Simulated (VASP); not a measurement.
All values below come from PBE GGA, VASP's PBE PAW potentials (set 64) (plane waves; VASP).

VASP input:

### POSCAR
```
NbC
1
    0.0000000000     2.2797000000     2.2797000000
    2.2797000000     0.0000000000     2.2797000000
    2.2797000000     2.2797000000     0.0000000000
Nb C
1 1
Direct
  0.0000000000   0.0000000000   0.0000000000
  0.5000000000   0.5000000000   0.5000000000
```

**KPOINTS**
```
Automatic mesh
0
Gamma
12 12 12
0 0 0
```

### INCAR
```
ALGO=Normal
EDIFF=1E-6
ENCUT=650
GGA=PE
ISIF=2
ISMEAR=1
LASPH=.True.
LCHARG=.False.
LMAXMIX=4
LREAL=.False.
LWAVE=.False.
NELM=100
PREC=Accurate
SIGMA=0.1
SYSTEM=NbC
```

POTCAR, in this order: Nb_sv C (PBE.64 set). Program: vasp_std.

Question: What will the output report for the number of irreducible k-points (NKPTS), number of bands (NBANDS), largest plane-wave count, number of space-group operations, FFT grid (NGX, NGY, NGZ)?

Answer: 
```json
{
 "number of irreducible k-points (NKPTS)": "72",
 "number of bands (NBANDS)": "12",
 "largest_plane_wave_count": "911",
 "number_of_space_group_operations": "48",
 "FFT grid (NGX, NGY, NGZ)": "28 × 28 × 28"
}
```

The compound is NbC in the rock salt structure. The cell was not relaxed at this level. The run is one of a series of settings (ENCUT = 650 against the base run), some of them coarse on purpose. The electron count is odd and the run is not spin-polarised, which forces a metal.
